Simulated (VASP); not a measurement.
The system is Ni5C2, a slab with vacuum.

```
Ni C
1.0
     2.49200    0.00000    0.00000
    -1.24600    2.15814    0.00000
     0.00000    0.00000   23.33600
Ni C
5 2
Direct
  0.00000 0.00000 0.27854
  0.33333 0.66667 0.36570
  0.66667 0.33333 0.45286
  0.00000 0.00000 0.54002
  0.33333 0.66667 0.62719
  0.33333 0.66667 0.72146
  0.66667 0.33333 0.72146
```

The cell was built by a generator and needn't be a form met in nature.

Base run:

```yaml
Program: VASP 6.6.1
Functional: optB88-vdW
Potentials_or_basis: VASP PAW PBE potentials, release 64 (Ni, C)
Cutoff: 520 eV
k_mesh: 12 × 12 × 1
Occupations: fermi-dirac, width 0.05 eV
Spin: collinear spin, ferromagnetic start
Starting_moments: "[1.0, 1.0, 1.0, 1.0, 1.0, 0.0, 0.0] μB"
```

Its results: band gap on the k mesh none (metal or under the smearing width); net moment 2.97 μB per cell; site moments Ni +0.63, +0.65, +0.61, +0.59, +0.52; C -0.02, +0.03 μB; largest force 0.182 eV/Å.

Question: The run is repeated on the same cell with these changes: functional from optB88-vdW to rev-vdW-DF2. What comes out?

Answer: Band gap on the k mesh none (metal or under the smearing width); net moment 3.10 μB per cell; site moments Ni +0.65, +0.67, +0.64, +0.62, +0.54; C -0.02, +0.03 μB; largest force 0.298 eV/Å.

Caveats: the PAW data sets were made with another functional, which shifts forces and pressure a little.

Wall times with 7 atoms in the input: rev-vdW-DF2 single point, 9.7 min; optB88-vdW single point, 14 min. They ran on one MPI rank of AMD EPYC 9R45 (Zen 5). Launch command: `mpirun -np 1 vasp_std > vasp.out`. This isn't a like-for-like benchmark. The hosts were shared with other jobs, which can slow a run.
